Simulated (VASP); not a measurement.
These are PBE GGA, VASP's PBE PAW potentials (set 64) (plane waves; VASP 6.6.1) values and carry that method's errors.

A VASP calculation is set up with these files.

### INCAR
```
GGA = PE   ! PBE
ENCUT = 300   ! plane-wave cut-off (eV)
NELM = 100   ! most electronic steps
SIGMA = 0.1   ! width (eV)
LREAL = F
LMAXMIX = 4   ! l cut-off of mixed one-centre charges
LWAVE = F
SYSTEM = Sb
LASPH = T   ! aspherical one-centre terms
ISIF = 2
ISMEAR = -1
PREC = Accurate
LCHARG = F
EDIFF = 1E-6   ! SCF stop (eV)
ALGO = Normal   ! blocked Davidson
```

**KPOINTS**
```
Automatic mesh
0
Gamma
6 6 6
0 0 0
```

**POSCAR**
```
Sb
1
    2.1598660000     1.2469990000     3.7996240000
   -2.1598660000     1.2469990000     3.7996240000
    0.0000000000    -2.4939990000     3.7996240000
Sb
2
Direct
  0.2682600000   0.2682600000   0.2682600000
  0.7317400000   0.7317400000   0.7317400000
```

POTCAR, in this order: Sb (PBE.64 set). Program: vasp_std.

What VASP printed:

File OSZICAR:
```
       N       E                     dE             d eps       ncg     rms          rms(c)
DAV:   1     0.239377664414E+02    0.23938E+02   -0.27275E+03   576   0.561E+02
DAV:   2    -0.737008797843E+01   -0.31308E+02   -0.30639E+02   826   0.101E+02
DAV:   3    -0.827723605407E+01   -0.90715E+00   -0.90328E+00   683   0.215E+01
DAV:   4    -0.828361863079E+01   -0.63826E-02   -0.63816E-02   677   0.216E+00
DAV:   5    -0.828367885211E+01   -0.60221E-04   -0.60218E-04   688   0.197E-01    0.301E+00
DAV:   6    -0.828168798652E+01    0.19909E-02   -0.25490E-03   609   0.430E-01    0.183E+00
DAV:   7    -0.828059729678E+01    0.10907E-02   -0.65130E-03   592   0.672E-01    0.769E-02
DAV:   8    -0.828071192506E+01   -0.11463E-03   -0.16116E-04   647   0.972E-02    0.205E-02
DAV:   9    -0.828073939744E+01   -0.27472E-04   -0.38273E-05   616   0.464E-02    0.575E-03
DAV:  10    -0.828074022974E+01   -0.83230E-06   -0.29597E-06   694   0.117E-02
   1 F= -.82807402E+01 E0= -.82764066E+01  d E =-.866724E-02
```

**OUTCAR**
```
------------------------ aborting loop because EDIFF is reached ----------------------------------------
  FORCE on cell =-STRESS in cart. coord.  units (eV):
  Direction    XX          YY          ZZ          XY          YZ          ZX
  --------------------------------------------------------------------------------------
  Total        0.9780270      0.9780272      0.8489034      0.0000000     -0.0000001      0.0000000
  in kB       25.5197574     25.5197622     22.1505225      0.0000000     -0.0000019      0.0000000
  external PRESSURE =      24.3966807 kB  Pullay stress =       0.0000000 kB
  volume of cell :       61.40
      direct lattice vectors                 reciprocal lattice vectors
     2.159866000  1.246999000  3.799624000     0.231495843  0.133654175  0.087727990
    -2.159866000  1.246999000  3.799624000    -0.231495843  0.133654175  0.087727990
     0.000000000 -2.493999000  3.799624000     0.000000000 -0.267308349  0.087727955
 POSITION                                       TOTAL-FORCE (eV/Angst)
 -----------------------------------------------------------------------------------
      0.00000     -0.00000      3.05786         0.000000      0.000000     -0.252424
      0.00000     -0.00000      8.34101         0.000000     -0.000000      0.252424
 -----------------------------------------------------------------------------------
    total drift:                                0.000000      0.000000     -0.000000
  FREE ENERGIE OF THE ION-ELECTRON SYSTEM (eV)
  ---------------------------------------------------
  free  energy   TOTEN  =        -8.2807402297 eV

  energy  without entropy=       -8.2720729849  energy(sigma->0) =       -8.27640661
```
(Selected blocks of OUTCAR.)

The structure comes from a computed database's Sb entry; how it stands against other phases isn't given here. The cell was not relaxed at this level.
